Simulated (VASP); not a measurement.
# Ga₈C: nudged elastic band

Ga₈C, defect, 9 atoms in the cell. PBE, nudged elastic band; PAW potentials Ga_d, C (PBE set).

Path: an interstitial C atom hops to the next site of its kind; Moving images: 1.

## Input

INCAR.step1:
```
PREC = Normal ; ENCUT = 400
EDIFF = 1E-6 ; ISMEAR = 1
SIGMA = 0.1 ; LREAL = F
LASPH = T ; NELM = 100
ALGO = Normal ; LWAVE = F
LCHARG = F ; IBRION = 2
NSW = 100 ; ISIF = 2
EDIFFG = -0.02 ; POTIM = 0.5
KPAR = 8
```

INCAR.step3, as INCAR.step1 but for:
```
- IBRION = 2
- ISIF = 2
- EDIFFG = -0.02
- POTIM = 0.5
+ IBRION = 1
+ POTIM = 0.3
+ EDIFFG = -0.05
+ SPRING = -5
+ IMAGES = 1
```

KPOINTS:
```
k-points
0
Gamma
  5 5 5
```

00/POSCAR:
```
Ga8C
1.0
   -4.1218531835      3.2816087900      3.9902731763
    1.4349909863     -3.2816087900      3.9902731763
    4.1218531835      3.2816087900     -3.9902731763
Ga C
8 1
Direct
    0.7767406975      0.4499076882      0.4231669906
    0.1922447311      0.8943150365      0.4520703054
    0.2488915395      0.4757925734      0.9769010340
    0.8022747579      0.9933409237      0.9410661658
    0.2542466208      0.4991545162      0.5665604768
    0.7273937087      0.0508730463      0.5363287285
    0.6825940394      0.4991545162      0.9949078954
    0.2645443177      0.0508730463      0.0734793376
    0.5927362541      0.4615886532      0.6188523992
```

01/POSCAR:
```
Ga8C
1.0
   -4.1218531835      3.2816087900      3.9902731763
    1.4349909863     -3.2816087900      3.9902731763
    4.1218531835      3.2816087900     -3.9902731763
Ga C
8 1
Direct
    0.7719709355      0.4635116962      0.4384675099
    0.2374478835      0.9060829586      0.4673234017
    0.2877702871      0.4754919636      1.0010272473
    0.7811434908      0.9706947833      0.9562480020
    0.2378095290      0.5097849126      0.5811439089
    0.7716877943      0.0647099936      0.5499615288
    0.7214226702      0.4964631837      1.0167711029
    0.2276716032      0.0022017373      0.0633775899
    0.5047424732      0.4860587712      0.5090130419
```

02/POSCAR:
```
Ga8C
1.0
   -4.1218531835      3.2816087900      3.9902731763
    1.4349909863     -3.2816087900      3.9902731763
    4.1218531835      3.2816087900     -3.9902731763
Ga C
8 1
Direct
    0.7563926620      0.4756193471      0.4541961491
    0.2808304420      0.9206434698      0.4826194006
    0.3269787535      0.4756193471      1.0247822406
    0.7435796248      0.9206434698      0.9453685834
    0.2321396669      0.5219213519      0.5953372405
    0.8177608029      0.0756213029      0.5634160556
    0.7598779555      0.4933905952      1.0390681953
    0.2072638961     -0.0189843899      0.0793072696
    0.4168428631      0.5105255062      0.3992381987
```

POSCAR.step1:
```
Ga8C
1.0
   -4.1218531835      3.2816087900      3.9902731763
    1.4349909863     -3.2816087900      3.9902731763
    4.1218531835      3.2816087900     -3.9902731763
Ga C
8 1
Direct
    0.7600834150      0.4523815500      0.4422981350
    0.2600834150      0.9523815500      0.4422981350
    0.2600834150      0.4523815500      0.9422981350
    0.7600834150      0.9523815500      0.9422981350
    0.2399165850      0.5476184500      0.5577018650
    0.7399165850      0.0476184500      0.5577018650
    0.7399165850      0.5476184500      0.0577018650
    0.2399165850      0.0476184500      0.0577018650
    0.5416666667      0.3750000000      0.5833333333
```

POSCAR.step2:
```
Ga8C
1.0
   -4.1218531835      3.2816087900      3.9902731763
    1.4349909863     -3.2816087900      3.9902731763
    4.1218531835      3.2816087900     -3.9902731763
Ga C
8 1
Direct
    0.7600834150      0.4523815500      0.4422981350
    0.2600834150      0.9523815500      0.4422981350
    0.2600834150      0.4523815500      0.9422981350
    0.7600834150      0.9523815500      0.9422981350
    0.2399165850      0.5476184500      0.5577018650
    0.7399165850      0.0476184500      0.5577018650
    0.7399165850      0.5476184500      0.0577018650
    0.2399165850      0.0476184500      0.0577018650
    0.4583333333      0.6250000000      0.4166666667
```

Commands (each step's output is kept before the next begins):
```
cat potpaw_PBE.64/Ga_d/POTCAR potpaw_PBE.64/C/POTCAR > POTCAR
cp INCAR.step1 INCAR
cp POSCAR.step1 POSCAR
mpirun -np 8 vasp_std > vasp.out
cp POSCAR.step2 POSCAR
mpirun -np 8 vasp_std > vasp.out
# 00 and 02 hold the relaxed ends, the second shifted as a whole so that the mean position stays; the images between are interpolated (pair-distance (IDPP))
cp INCAR.step3 INCAR
mpirun -np 8 vasp_std > vasp.out
```

## Result

- Barrier (eV): 0.483
- Barrier of the reverse step (eV): 0.483
- Energy of the second end over the first (eV): 0.000
- Top of the path (share of its length): 0.50
- Length of the path (Å): 2.05
- Steps of the band: 25
- Ionic steps, all stages: 124
- Electronic steps, all stages: 949

Energy along the relaxed band:

| Image | Distance along the path (Å) | Energy above the first end (eV) | Slope along the path (eV/Å) | Largest force across the path (eV/Å) |
|---|---|---|---|---|
| 0 | 0.000 | 0.000 | relaxed end |  |
| 1 | 1.026 | 0.483 | -0.007 | 0.048 |
| 2 | 2.052 | -0.000 | relaxed end |  |

The two ends have the same energy within 0.01 eV.

Limits: the cell holds 9 atoms, so the vacancy or interstitial meets its own images and the barrier isn't that of a lone defect; the middle image stays on the straight, symmetric line between the sites; a way around it wasn't tried; a single image in the middle can't show two humps with a dip between them, and says nothing of the springs.

VASP 6.6.1 took 2337 s on 8 cores (AMD EPYC 7R43 (Zen 3)), a shared host.
